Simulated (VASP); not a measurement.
Output of a VASP run:

OUTCAR:
```
 ion  position               nearest neighbor table
   1  0.333  0.667  0.250-   2 3.43   2 3.43   2 3.43   2 3.43   2 3.43   2 3.43
   2  0.667  0.333  0.750-   1 3.43   1 3.43   1 3.43   1 3.43   1 3.43   1 3.43
  LATTYP: Found a hexagonal cell.
 ALAT       =     3.5694810000
 C/A-ratio  =     1.5346160968
 Subroutine PRICEL returns:
 Original cell was already a primitive cell.
 Subroutine GETGRP returns: Found 24 space group operations
The static configuration has the point symmetry D_3d.
 The point group associated with its full space group is D_6h.
The dynamic configuration has the point symmetry D_3d.
The overall configuration has the point symmetry D_3d.
 Subroutine INISYM returns: Found 24 space group operations
 Subroutine IBZKPT returns following result:
 Found     64 irreducible k-points:

 Following reciprocal coordinates:
            Coordinates               Weight
  0.000000  0.000000  0.000000      1.000000
  0.090909 -0.000000  0.000000      6.000000
  0.181818 -0.000000  0.000000      6.000000
  0.272727  0.000000  0.000000      6.000000
  0.363636  0.000000  0.000000      6.000000
  0.454545 -0.000000  0.000000      6.000000
  0.090909  0.090909  0.000000      6.000000
  0.181818  0.090909  0.000000     12.000000
  0.272727  0.090909  0.000000     12.000000
  0.363636  0.090909  0.000000     12.000000
  0.454545  0.090909  0.000000      6.000000
  0.181818  0.181818  0.000000      6.000000
  0.272727  0.181818  0.000000     12.000000
  0.363636  0.181818  0.000000     12.000000
  0.272727  0.272727  0.000000      6.000000
  0.363636  0.272727  0.000000      6.000000
  0.000000  0.000000  0.166667      2.000000
  0.090909 -0.000000  0.166667     12.000000
  0.181818 -0.000000  0.166667     12.000000
  0.272727  0.000000  0.166667     12.000000
  0.363636  0.000000  0.166667     12.000000
  0.454545 -0.000000  0.166667     12.000000
  0.090909  0.090909  0.166667     12.000000
  0.181818  0.090909  0.166667     24.000000
  0.272727  0.090909  0.166667     24.000000
  0.363636  0.090909  0.166667     24.000000
  0.454545  0.090909  0.166667     12.000000
  0.181818  0.181818  0.166667     12.000000
  0.272727  0.181818  0.166667     24.000000
  0.363636  0.181818  0.166667     24.000000
  0.272727  0.272727  0.166667     12.000000
  0.363636  0.272727  0.166667     12.000000
  0.000000  0.000000  0.333333      2.000000
  0.090909 -0.000000  0.333333     12.000000
  0.181818 -0.000000  0.333333     12.000000
  0.272727  0.000000  0.333333     12.000000
  0.363636  0.000000  0.333333     12.000000
  0.454545 -0.000000  0.333333     12.000000
  0.090909  0.090909  0.333333     12.000000
  0.181818  0.090909  0.333333     24.000000
   k-points           NKPTS =     64   k-points in BZ     NKDIM =     64   number of bands    NBANDS=     29
   number of dos      NEDOS =    301   number of ions     NIONS =      2
   total plane-waves  NPLWV =  12800
   dimension x,y,z NGX =    20 NGY =   20 NGZ =   32
   dimension x,y,z NGXF=    40 NGYF=   40 NGZF=   64
   ions per type =               2
   PREC   = accura    normal or accurate (medium, high low for compatibility)
   ISTART =      0    job   : 0-new  1-cont  2-samecut
   ICHARG =      2    charge: 1-file 2-atom 10-const
   ISPIN  =      2    spin polarized calculation?
   LNONCOLLINEAR =      F non collinear calculations
   LSORBIT =      F    spin-orbit coupling
   INIWAV =      1    electr: 0-lowe 1-rand  2-diag
   ENCUT  =  300.0 eV  22.05 Ry    4.70 a.u.   5.04  5.04  7.74*2*pi/ulx,y,z
   NELM   =    100;   NELMIN=  2; NELMDL= -5     # of ELM steps
   EDIFF  = 0.1E-05   stopping-criterion for ELM
   LREAL  =      F    real-space projection
   NLSPLINE    = F    spline interpolate recip. space projectors
   LMAXMIX     =    6 max onsite mixed and CHGCAR
   VOSKOWN=      0    Vosko Wilk Nusair interpolation
   EDIFFG = -.1E-01   stopping-criterion for IOM
...
```

**OSZICAR**
```
...
DAV:  12    -0.101608629035E+02   -0.22469E-04   -0.11973E-05 10101   0.122E-01    0.579E-02
DAV:  13    -0.101608691097E+02   -0.62062E-05   -0.15894E-05 12543   0.896E-02    0.522E-02
DAV:  14    -0.101608654102E+02    0.36995E-05   -0.27580E-05 14451   0.515E-02    0.310E-02
DAV:  15    -0.101608648185E+02    0.59169E-06   -0.54940E-06 10060   0.249E-02
  13 F= -.10160865E+02 E0= -.99465633E+01  d E =-.707691E-05  mag=     5.0995
       N       E                     dE             d eps       ncg     rms          rms(c)
DAV:   1    -0.101627320010E+02   -0.18666E-02   -0.52746E-03 10802   0.140E+00    0.113E+00
DAV:   2    -0.102291537341E+02   -0.66422E-01   -0.23578E-01  7512   0.551E+00    0.651E+00
DAV:   3    -0.101583960934E+02    0.70758E-01   -0.15649E-01  8592   0.474E+00    0.194E-01
DAV:   4    -0.101608312897E+02   -0.24352E-02   -0.16546E-03 12205   0.410E-01    0.143E-01
DAV:   5    -0.101608808909E+02   -0.49601E-04   -0.13266E-04 12835   0.110E-01    0.820E-02
DAV:   6    -0.101608721766E+02    0.87143E-05   -0.18244E-05 13211   0.368E-02    0.536E-02
DAV:   7    -0.101608648458E+02    0.73308E-05   -0.18232E-05 11284   0.502E-02    0.351E-02
DAV:   8    -0.101608657535E+02   -0.90768E-06   -0.98835E-06 11497   0.389E-02
  14 F= -.10160866E+02 E0= -.99464368E+01  d E =-.801185E-05  mag=     5.0994
       N       E                     dE             d eps       ncg     rms          rms(c)
DAV:   1    -0.101611727157E+02   -0.30787E-03   -0.71783E-04 10940   0.528E-01    0.456E-01
DAV:   2    -0.101725393252E+02   -0.11367E-01   -0.38089E-02  7510   0.219E+00    0.293E+00
DAV:   3    -0.101602586042E+02    0.12281E-01   -0.29410E-02  8609   0.207E+00    0.862E-02
DAV:   4    -0.101608362903E+02   -0.57769E-03   -0.26286E-04 11816   0.176E-01    0.804E-02
DAV:   5    -0.101608673570E+02   -0.31067E-04   -0.30949E-05 12012   0.564E-02    0.375E-02
DAV:   6    -0.101608670239E+02    0.33311E-06   -0.51331E-06  7395   0.317E-02
  15 F= -.10160867E+02 E0= -.99467463E+01  d E =-.928230E-05  mag=     5.0991
       N       E                     dE             d eps       ncg     rms          rms(c)
DAV:   1    -0.101612053289E+02   -0.33797E-03   -0.85369E-04 10610   0.588E-01    0.475E-01
DAV:   2    -0.101737131788E+02   -0.12508E-01   -0.41935E-02  7512   0.230E+00    0.308E+00
DAV:   3    -0.101601897657E+02    0.13523E-01   -0.32310E-02  8673   0.216E+00    0.919E-02
DAV:   4    -0.101608237688E+02   -0.63400E-03   -0.28961E-04 11608   0.187E-01    0.742E-02
DAV:   5    -0.101608594107E+02   -0.35642E-04   -0.40000E-05 12223   0.615E-02    0.289E-02
DAV:   6    -0.101608640008E+02   -0.45901E-05   -0.10791E-05  8825   0.353E-02    0.173E-02
DAV:   7    -0.101608645980E+02   -0.59724E-06   -0.23696E-06  4569   0.314E-02
  16 F= -.10160865E+02 E0= -.99467469E+01  d E =-.685643E-05  mag=     5.0993
       N       E                     dE             d eps       ncg     rms          rms(c)
DAV:   1    -0.101608818212E+02   -0.17820E-04   -0.50243E-05  9101   0.159E-01    0.112E-01
DAV:   2    -0.101615938225E+02   -0.71200E-03   -0.22145E-03  7886   0.552E-01    0.722E-01
DAV:   3    -0.101608102846E+02    0.78354E-03   -0.16746E-03  8270   0.505E-01    0.260E-02
DAV:   4    -0.101608579871E+02   -0.47703E-04   -0.15628E-05 10312   0.499E-02    0.138E-02
DAV:   5    -0.101608619452E+02   -0.39581E-05   -0.13415E-06  4319   0.173E-02    0.131E-02
DAV:   6    -0.101608624869E+02   -0.54174E-06   -0.46667E-06  3838   0.267E-02
  17 F= -.10160862E+02 E0= -.99464892E+01  d E =-.474532E-05  mag=     5.0993
```

### OUTCAR
```
------------------------ aborting loop because EDIFF is reached ----------------------------------------
  FORCE on cell =-STRESS in cart. coord.  units (eV):
  Direction    XX          YY          ZZ          XY          YZ          ZX
  --------------------------------------------------------------------------------------
  Total        0.0178389      0.0178389     -0.0156048      0.0000000      0.0000000      0.0000000
  in kB        0.4577158      0.4577157     -0.4003931      0.0000001      0.0000000      0.0000000
  external PRESSURE =       0.1716794 kB  Pullay stress =       0.0000000 kB
  volume of cell :       62.44
      direct lattice vectors                 reciprocal lattice vectors
     3.575637078  0.000000001 -0.000000000     0.279670441  0.161467771  0.000000000
    -1.787818037  3.096592318  0.000000000    -0.000000000  0.322935633 -0.000000000
    -0.000000000  0.000000000  5.639565766     0.000000000  0.000000000  0.177318617
 POSITION                                       TOTAL-FORCE (eV/Angst)
 -----------------------------------------------------------------------------------
     -0.00000      2.06440      1.40989        -0.000000     -0.000000      0.000000
      1.78782      1.03220      4.22967         0.000000      0.000000      0.000000
 -----------------------------------------------------------------------------------
    total drift:                               -0.002155      0.000787     -0.000014
  FREE ENERGIE OF THE ION-ELECTRON SYSTEM (eV)
  ---------------------------------------------------
  free  energy   TOTEN  =       -10.1608624869 eV

  energy  without entropy=       -9.7321159961  energy(sigma->0) =       -9.94648924

 total charge

# of ion       s       p       d       f       tot
--------------------------------------------------
    1        2.138   5.744   0.394  11.347  19.623
    2        2.138   5.744   0.394  11.347  19.623
--------------------------------------------------
tot          4.276  11.488   0.787  22.694  39.246

 magnetization (x)

# of ion       s       p       d       f       tot
--------------------------------------------------
    1        0.003  -0.013   0.037   2.442   2.470
    2        0.003  -0.013   0.037   2.442   2.470
--------------------------------------------------
tot          0.005  -0.025   0.075   4.884   4.939

 reached required accuracy - stopping structural energy minimisation
```
(Selected blocks of OUTCAR.)

POSCAR:
```
Er
1
    3.5694810000     0.0000000000     0.0000000000
   -1.7847400000     3.0912610000     0.0000000000
    0.0000000000     0.0000000000     5.4777830000
Er
2
Direct
  0.3333330000   0.6666670000   0.2500000000
  0.6666670000   0.3333330000   0.7500000000
```

Question: Reconstruct the remaining input files.

Answer: One answer among several that fit: the input of the run itself, PBE GGA, plane waves, VASP's PBE PAW potentials (set 64).

KPOINTS:
```
Automatic mesh
0
Gamma
11 11 6
0 0 0
```

INCAR:
```
ALGO=Normal
EDIFF=1E-6
EDIFFG=-0.01
ENCUT=300
GGA=PE
IBRION=2
ISIF=3
ISMEAR=-1
ISPIN=2
LASPH=.TRUE.
LCHARG=.FALSE.
LMAXMIX=6
LORBIT=11
LREAL=.FALSE.
LWAVE=.FALSE.
NELM=100
NSW=50
PREC=Accurate
SIGMA=0.1
SYSTEM=Er
```

POTCAR, in this order: Er (PBE.64 set). Program: vasp_std. The INCAR's line for the spin-polarised start is left out here.

At this cut-off the stress carries a Pulay error, which pulls relaxed volumes low. Energy and stress use the plane-wave basis of the starting cell. The run is ferromagnetic, without spin–orbit coupling. It treats the 4f electrons as valence with plain PBE and no Hubbard U, which leaves partly filled 4f bands at the Fermi level. In real erbium the 4f electrons are localised, so the moment and the 4f bands here aren't to be trusted.

The structure comes from a computed database's Er entry; how it stands against other phases isn't given here. This run relaxes it. Symmetry was kept, so distortions that lower it aren't found. The run is one of a series of settings (EDIFFG = -0.01, IBRION = 2, ISIF = 3, NSW = 50 against the base run), some of them coarse on purpose.
